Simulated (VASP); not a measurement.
Wanted: the native input for a VASP 6.6.1 run.

```yaml
Task: band structure
Functional: AM05
Potentials_or_basis: VASP PAW PBE potentials, release 64 (Ga_d, F)
Cutoff: 520 eV
k_mesh: 9 × 9 × 9
Occupations: fermi-dirac, width 0.05 eV
Spin: no spin polarisation
Further_INCAR_settings: ALGO = Normal; EDIFF = 1e-06; NBANDS = 17
```

Crystal: GaF.

```
Ga F
1.0
     0.00000    2.57696    2.57696
     2.57696    0.00000    2.57696
     2.57696    2.57696    0.00000
Ga F
1 1
Direct
  0.25000 0.25000 0.25000
  0.00000 0.00000 0.00000
```

The cell was built by a generator and needn't be a form met in nature.

One way to write it, as run:

POSCAR

```
GaF
1.0
    0.0000000000      2.5769602800      2.5769602800
    2.5769602800      0.0000000000      2.5769602800
    2.5769602800      2.5769602800      0.0000000000
Ga F
1 1
Direct
    0.2500000000      0.2500000000      0.2500000000
    0.0000000000      0.0000000000      0.0000000000
```

INCAR.step1

```
PREC = Accurate ; ENCUT = 520
EDIFF = 1E-6 ; ISMEAR = -1
SIGMA = 0.05 ; LREAL = F
LASPH = T ; NELM = 100
ALGO = Normal ; ISIF = 2
LWAVE = F ; LCHARG = T
GGA = AM ; NBANDS = 17
```

KPOINTS.step1

```
Automatic mesh
0
Gamma
  9 9 9
```

INCAR.step2

```
PREC = Accurate ; ENCUT = 520
EDIFF = 1E-6 ; ISMEAR = 0
SIGMA = 0.05 ; LREAL = F
LASPH = T ; NELM = 100
ALGO = Normal ; ISIF = 2
LWAVE = F ; LCHARG = F
GGA = AM ; NBANDS = 17
ICHARG = 11
```

KPOINTS.step2

```
path GXWKGLUWLK,UX
20
line-mode
reciprocal
 0.0000000000  0.0000000000  0.0000000000  G
 0.5000000000  0.0000000000  0.5000000000  X

 0.5000000000  0.0000000000  0.5000000000  X
 0.5000000000  0.2500000000  0.7500000000  W

 0.5000000000  0.2500000000  0.7500000000  W
 0.3750000000  0.3750000000  0.7500000000  K

 0.3750000000  0.3750000000  0.7500000000  K
 0.0000000000  0.0000000000  0.0000000000  G

 0.0000000000  0.0000000000  0.0000000000  G
 0.5000000000  0.5000000000  0.5000000000  L

 0.5000000000  0.5000000000  0.5000000000  L
 0.6250000000  0.2500000000  0.6250000000  U

 0.6250000000  0.2500000000  0.6250000000  U
 0.5000000000  0.2500000000  0.7500000000  W

 0.5000000000  0.2500000000  0.7500000000  W
 0.5000000000  0.5000000000  0.5000000000  L

 0.5000000000  0.5000000000  0.5000000000  L
 0.3750000000  0.3750000000  0.7500000000  K

 0.6250000000  0.2500000000  0.6250000000  U
 0.5000000000  0.0000000000  0.5000000000  X
```

Potentials or basis: VASP PAW PBE potentials, release 64 (Ga_d, F).

Command:

```sh
$ cat potpaw_PBE.64/Ga_d/POTCAR potpaw_PBE.64/F/POTCAR > POTCAR
$ cp INCAR.step1 INCAR
$ cp KPOINTS.step1 KPOINTS
$ mpirun -np 1 vasp_std > vasp.out
$ cp INCAR.step2 INCAR
$ cp KPOINTS.step2 KPOINTS
$ mpirun -np 1 vasp_std > vasp.out
```

Results of the run:

The band gap on the k mesh is 0.98 eV, direct. The band gap along the path is 0.76 eV, direct.

Caveat: the log is that of the step along the path at fixed density, whose energy, stress, charges and moments have no meaning; the mesh misses the band edges, which the band path finds closer together.

It took 120 s on 1 thread of Intel(R) Xeon(R) Platinum 8175M CPU @ 2.50GHz (Skylake/Cascade Lake) (shared host), peak memory 0.23 GiB.
